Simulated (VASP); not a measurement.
# LaAs (zincblende type) (F-43m) in VASP: notebook, part 2 of 2

VASP 6.6.1.

## Step 4: Relaxation of cell and atoms, PBEsol

This run uses another cell than the first one, of 30.00 Å³/atom.

INCAR

```
ALGO = Normal
EDIFF = 1E-7
EDIFFG = -0.005
ENCUT = 600
GGA = PS
IBRION = 2
ISIF = 3
ISMEAR = -1
LASPH = True
LCHARG = False
LREAL = False
LWAVE = False
NELM = 60
NSW = 60
PREC = Accurate
SIGMA = 0.05
```

KPOINTS

```
k-points
0
Gamma
  12 12 12
```

POSCAR

```
LaAs
1.0
    0.0000000000      3.1072325060      3.1072325060
    3.1072325060      0.0000000000      3.1072325060
    3.1072325060      3.1072325060      0.0000000000
La As
1 1
Direct
    0.0000000000      0.0000000000      0.0000000000
    0.2500000000      0.2500000000      0.2500000000
```

Potentials or basis: VASP PAW PBE potentials, release 64 (La, As).

Command:

```sh
> cat potpaw_PBE.64/La/POTCAR potpaw_PBE.64/As/POTCAR > POTCAR
> mpirun -np 1 vasp_std > vasp.out
```

OUTCAR:

```text
EDIFF = 1E-7
   EDIFFG = -0.005
   ENCUT = 600
   GGA = PS
   IBRION = 2
   ISIF = 3
   ISMEAR = -1
   LASPH = True
   LREAL = False
   NELM = 60
   NSW = 60
   PREC = Accurate

 ion  position               nearest neighbor table
   1  0.000  0.000  0.000-   2 2.69   2 2.69   2 2.69   2 2.69
   2  0.250  0.250  0.250-   1 2.69   1 2.69   1 2.69   1 2.69

  LATTYP: Found a face centered cubic cell.
 ALAT       =     6.2144650120

  Lattice vectors:

 A1 = (   0.0000000000,   3.1072325060,   3.1072325060)
 A2 = (   3.1072325060,   0.0000000000,   3.1072325060)
 A3 = (   3.1072325060,   3.1072325060,   0.0000000000)

Analysis of symmetry for initial positions (statically):
=====================================================================
 Subroutine PRICEL returns:
 Original cell was already a primitive cell.

 Routine SETGRP: Setting up the symmetry group for a
 face centered cubic supercell.

 Subroutine GETGRP returns: Found 24 space group operations
 (whereof 24 operations were pure point group operations)
 out of a pool of 48 trial point group operations.

The static configuration has the point symmetry T_d .

Analysis of symmetry for dynamics (positions and initial velocities):
=====================================================================
 Subroutine PRICEL returns:
 Original cell was already a primitive cell.

 Routine SETGRP: Setting up the symmetry group for a
 face centered cubic supercell.

 Subroutine GETGRP returns: Found 24 space group operations
 (whereof 24 operations were pure point group operations)
 out of a pool of 48 trial point group operations.

The dynamic configuration has the point symmetry T_d .

 Subroutine INISYM returns: Found 24 space group operations
 (whereof 24 operations are pure point group operations),
 and found     1 'primitive' translations

----------------------------------------------------------------------------------------

                                     Primitive cell

  volume of cell :      60.0000

  direct lattice vectors                    reciprocal lattice vectors
[... 135 lines left out ...]
  energy without entropy =      -11.71380437  energy(sigma->0) =      -11.71380566

------------------------ aborting loop because EDIFF is reached ----------------------------------------

  FORCE on cell =-STRESS in cart. coord.  units (eV):
  Direction    XX          YY          ZZ          XY          YZ          ZX
  --------------------------------------------------------------------------------------
  -------------------------------------------------------------------------------------
  Total        6.1528396      6.1528396      6.1528396      0.0000000      0.0000000      0.0000000
  in kB      164.2990032    164.2990032    164.2990032      0.0000000      0.0000000      0.0000000
  external PRESSURE =     164.2990032 kB  Pullay stress =       0.0000000 kB
[... 23 lines left out ...]
--------------------------------------- Ionic step        2  -------------------------------------------

 number of electron      15.9999999 magnetization

 E-fermi :   2.8710     XC(G=0):  -7.7313

 val. band max:        2.1530517252   @ k =  -0.2500   0.5000   0.2500
 cond. band min:       3.5175557679   @ k =   0.0000   0.0000   0.0000
 fundamental gap:      1.3645040427
 Fermi energy:         2.8709512464

 k-point     1 :       0.0000    0.0000    0.0000
  band No.  band energies     occupation
      1     -30.3438      2.00000
      2     -13.9409      2.00000
      3     -13.9409      2.00000
      4     -13.9409      2.00000
      5      -6.5742      2.00000
      6       1.2786      2.00000
      7       1.2786      2.00000
      8       1.2786      2.00000
      9       3.5176      0.00000
     10       4.3984      0.00000
     11       4.3984      0.00000
     12       4.3984      0.00000
[... 410 lines left out ...]
  FREE ENERGIE OF THE ION-ELECTRON SYSTEM (eV)
  ---------------------------------------------------
  free  energy   TOTEN  =       -12.3923876334 eV

  energy  without entropy=      -12.3923874015  energy(sigma->0) =      -12.39238752

[... ionic steps 4 to 16 ...]

--------------------------------------- Ionic step       17  -------------------------------------------

 number of electron      16.0000000 magnetization

------------------------ aborting loop because EDIFF is reached ----------------------------------------
[... 67 lines left out ...]
--------------------------------------- Ionic step       19  -------------------------------------------

 number of electron      16.0000000 magnetization

 Free energy of the ion-electron system (eV)
  ---------------------------------------------------
  ext. energy  EPLUGINS =         0.00000000
  ---------------------------------------------------
  free energy    TOTEN  =       -12.39246882 eV

  energy without entropy =      -12.39246858  energy(sigma->0) =      -12.39246870

 E-fermi :   4.0223     XC(G=0):  -8.4036

 val. band max:        3.3649910327   @ k =  -0.2500   0.5000   0.2500
 cond. band min:       4.6932070943   @ k =  -0.2500   0.5000   0.2500
 fundamental gap:      1.3282160616
 Fermi energy:         4.0222904449

 k-point     1 :       0.0000    0.0000    0.0000
  band No.  band energies     occupation
      1     -28.6386      2.00000
      2     -12.3022      2.00000
      3     -12.3022      2.00000
      4     -12.3022      2.00000
      5      -5.7351      2.00000
      6       2.1193      2.00000
      7       2.1193      2.00000
      8       2.1193      2.00000
      9       4.8583      0.00000
     10       6.1055      0.00000
     11       6.1055      0.00000
     12       6.1055      0.00000
[... 374 lines left out ...]
  FREE ENERGIE OF THE ION-ELECTRON SYSTEM (eV)
  ---------------------------------------------------
  free  energy   TOTEN  =       -12.3924688189 eV

  energy  without entropy=      -12.3924685826  energy(sigma->0) =      -12.39246870

 reached required accuracy - stopping structural energy minimisation
```

OSZICAR:

```text
N       E                     dE             d eps       ncg     rms          rms(c)
DAV:   1     0.153321330477E+03    0.15332E+03   -0.63569E+03  1728   0.185E+03
DAV:   2     0.353638802952E+01   -0.14978E+03   -0.14604E+03  2456   0.248E+02
DAV:   3    -0.117024850984E+02   -0.15239E+02   -0.15085E+02  2456   0.123E+02
DAV:   4    -0.124150040880E+02   -0.71252E+00   -0.70583E+00  3172   0.209E+01
[... 156 lines left out ...]
DAV:   4    -0.123924695430E+02    0.85559E-06   -0.65719E-06  3100   0.305E-02    0.294E-03
DAV:   5    -0.123924692988E+02    0.24420E-06   -0.89232E-07  3064   0.718E-03    0.257E-03
DAV:   6    -0.123924690461E+02    0.25262E-06   -0.30441E-07  2208   0.641E-03    0.108E-03
DAV:   7    -0.123924688192E+02    0.22698E-06   -0.35084E-07  2600   0.557E-03    0.188E-04
DAV:   8    -0.123924688189E+02    0.30286E-09   -0.21090E-08  1224   0.177E-03
  19 F= -.12392469E+02 E0= -.12392469E+02  d E =-.323847E-04
```

Run time: 7.4 min. Hardware: 1 thread of Intel Xeon Platinum 8559C (Emerald Rapids), shared host; peak memory 0.29 GiB.

What came out:

```
Free energy                           : -12.3925 eV
Relaxed volume                        : 37.96 Å³/atom
Relaxed cell                          : a = 4.753 Å, b = 4.753 Å, c = 4.753 Å, α = 60.00°, β = 60.00°, γ = 60.00°
Space group after relaxing (to 0.1 Å) : F-43m (No. 216)
Energy gained by relaxing             : 339.3 meV/atom
Ionic steps                           : 19
Pressure after relaxing               : 0.0 GPa
Band gap on the k mesh                : 1.33 eV
```

Step by step:
```csv
step,energy change (eV),largest force (eV/Å),pressure (GPa),volume (Å³)
1,0.0000,0.0000,16.43,60.00
2,-0.3690,0.0000,-5.71,90.88
3,-0.6786,0.0000,-0.12,76.12
4,-0.6786,0.0000,0.08,75.77
5,-0.6786,0.0000,0.09,75.77
6,-0.6786,0.0000,0.09,75.77
7,-0.6786,0.0000,0.08,75.77
8,-0.6786,0.0000,0.08,75.77
9,-0.6786,0.0000,0.08,75.77
10,-0.6786,0.0000,0.08,75.77
11,-0.6786,0.0000,0.08,75.77
12,-0.6786,0.0000,0.08,75.77
13,-0.6786,0.0000,0.08,75.78
14,-0.6786,0.0000,0.08,75.78
15,-0.6786,0.0000,0.07,75.78
16,-0.6786,0.0000,0.07,75.79
17,-0.6786,0.0000,0.06,75.81
18,-0.6787,0.0000,0.04,75.85
19,-0.6787,0.0000,-0.01,75.92
```

Final structure:
```xyz
2
Lattice="0.0000 3.3608 3.3608 3.3608 0.0000 3.3608 3.3608 3.3608 0.0000" Properties=species:S:1:pos:R:3 pbc="T T T"
La    0.0000    0.0000    0.0000
As    1.6804    1.6804    1.6804
```

Caveat: the volume moved by over 15 % at a fixed basis, so the end points are rough; the PAW data sets were made with another functional, which shifts forces and pressure a little; spin-orbit coupling is left out, which moves the levels of the heavy elements. A k mesh can miss the band edges.

## Step 5: Overview

```csv
task,cell,cutoff (eV),gap on the mesh (eV),pressure (GPa)
single point,"a = 4.552 Å, angles 60.0°, 2 atoms",520,1.20,7.4
single point,"a = 4.751 Å, angles 60.0°, 2 atoms",520,1.33,0.1
relaxation of cell and atoms,"relaxed from a = 4.394 Å, angles 60.0°, 2 atoms",600,1.33,0.0
```

Alike in all rows: level PBEsol; potentials or basis VASP PAW PBE potentials, release 64 (La, As); no spin polarisation; k mesh 12 × 12 × 12; smearing fermi-dirac 0.05 eV.

Caveats: the PAW data sets were made with another functional, which shifts forces and pressure a little; spin-orbit coupling is left out, which moves the levels of the heavy elements; the cell stands under pressure (at least some runs); the volume moved by over 15 % at a fixed basis, so the end points are rough (at least some runs).

Absolute energies hang on the potentials; compare differences alone.
